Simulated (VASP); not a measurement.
Level of theory: PBEsol GGA, VASP's PBE PAW potentials (set 64) (plane waves; VASP).

The input files of a VASP run:

**POSCAR**
```
MnV3
6.2695020
  0.0000000000   0.5000000000   0.5000000000
  0.5000000000   0.0000000000   0.5000000000
  0.5000000000   0.5000000000   0.0000000000
Mn V
1 3
Cart
  0.0000000000   0.0000000000   0.0000000000
  0.5000000000   0.5000000000   0.5000000000
  0.2500000000   0.2500000000   0.2500000000
  0.7500000000   0.7500000000   0.7500000000
```

KPOINTS:
```
kpoints
0
Gamma
5 5 5
```

INCAR:
```
! general
SYSTEM  = MnV3
PREC    = Accurate
ENCUT   = 300
LREAL   = .False.   ! projection in real space or not
LASPH   = .True.   ! aspherical one-centre terms

! electronic loop
EDIFF   = 1E-6
NELM    = 100   ! most electronic steps
ALGO    = Normal
LMAXMIX = 4

! smearing
ISMEAR  = -1   ! Fermi-Dirac
SIGMA   = 0.1   ! width (eV)

! functional
GGA     = PS   ! PBEsol

! spin
ISPIN   = 2
MAGMOM  = 4.0 2.0 2.0 2.0

! ions
ISIF    = 2   ! forces and stress, cell fixed

! output
LWAVE   = .False.
LCHARG  = .False.
LORBIT  = 11
```

POTCAR, in this order: Mn_pv V_sv (PBE.64 set). Program: vasp_std.

Problem. What will the output report for the number of irreducible k-points (NKPTS), largest plane-wave count, number of space-group operations, FFT grid (NGX, NGY, NGZ)?

Solution. 
- number of irreducible k-points (NKPTS) = 10
- largest plane-wave count = 739
- number of space-group operations = 48
- FFT grid (NGX, NGY, NGZ) = 28 × 28 × 28

The structure was generated: MnV3 was put into an ordered model structure, which need not be its known phase. The cell was not relaxed at this level. The k-mesh is coarse (spacing up to 0.35 per Å, 2π included), so energies from this run may not be converged in it; the setup counts above are exact for these inputs.
